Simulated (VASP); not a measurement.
VASP runs on ZnS (space group P6_3mc) share one base input (PBE GGA, plane waves, VASP's PBE PAW potentials (set 64)) and change the settings named in each case.

**KPOINTS**
```
Automatic mesh
0
Gamma
5 5 1
0 0 0
```

### POSCAR
```
ZnS
31.7870480
  0.1222552028   0.0000000000   0.0000000000
 -0.0611276014   0.1058761103   0.0000000000
  0.0000000000   0.0000000000   1.0000000000
Zn S
10 10
direct
  0.6666670000   0.3333330000   0.2000000000
  0.3333330000   0.6666670000   0.7000000000
  0.0000000000   0.0000000000   0.8000000000
  0.0000000000   0.0000000000   0.3000000000
  0.6666670000   0.3333330000   0.9000000000
  0.3333330000   0.6666670000   0.4000000000
  0.3333330000   0.6666670000   0.1001000000
  0.6666670000   0.3333330000   0.6001000000
  0.0000000000   0.0000000000   0.0001000000
  0.0000000000   0.0000000000   0.5001000000
  0.6666670000   0.3333330000   0.2749000000
  0.3333330000   0.6666670000   0.7749000000
  0.0000000000   0.0000000000   0.0750000000
  0.0000000000   0.0000000000   0.5750000000
  0.6666670000   0.3333330000   0.6750000000
  0.3333330000   0.6666670000   0.1750000000
  0.0000000000   0.0000000000   0.8749000000
  0.0000000000   0.0000000000   0.3749000000
  0.3333330000   0.6666670000   0.4751000000
  0.6666670000   0.3333330000   0.9751000000
```

INCAR:
```
# general
SYSTEM   =  ZnS
PREC     =  Accurate
ENCUT    =  300
LREAL    =  Auto
LASPH    =  .TRUE.

# electronic loop
EDIFF    =  1E-6
NELM     =  100
ALGO     =  Normal
LMAXMIX  =  4

# smearing
ISMEAR   =  0
SIGMA    =  0.05

# functional
GGA      =  PE

# ions
ISIF     =  2

# output
LWAVE    =  .FALSE.
LCHARG   =  .FALSE.
```

POTCAR, in this order: Zn S (PBE.64 set). Program: vasp_std.

```json
[
 {"change": "base run", "E(σ→0) (eV/atom)": "-3.4187", "pressure (GPa)": "-2.06"},
 {"change": "GGA removed, POTCAR Zn S (LDA.64 set)", "E(σ→0) (eV/atom)": "-4.0445", "pressure (GPa)": "-7.61"},
 {"change": "GGA = PS", "E(σ→0) (eV/atom)": "-3.7635", "pressure (GPa)": "-5.24"},
 {"change": "GGA = RP", "E(σ→0) (eV/atom)": "-3.0991", "pressure (GPa)": "0.39"},
 {"change": "GGA = RE", "E(σ→0) (eV/atom)": "-3.1390", "pressure (GPa)": "-0.28"},
 {"change": "GGA = 91", "E(σ→0) (eV/atom)": "-3.4386", "pressure (GPa)": "-2.15"},
 {"change": "ENCUT = 180", "E(σ→0) (eV/atom)": "-2.7701", "pressure (GPa)": "-76.06"}
]
```
 Energies of different potentials or functionals have different zeros. The pressure at ENCUT = 180 is mostly Pulay stress from too small a basis, not a property of ZnS.

Left out are runs that ran out of time, are held back, or changed the cell or the kind of run, fixed moments of cells without a moment, rows past the twelfth, gaps on odd meshes, pressures of charged cells and columns that move by less than the noise.

The structure comes from a computed database's ZnS entry; how it stands against other phases isn't given here. The cell was not relaxed at this level, its lattice was scaled by up to 2.5 %.
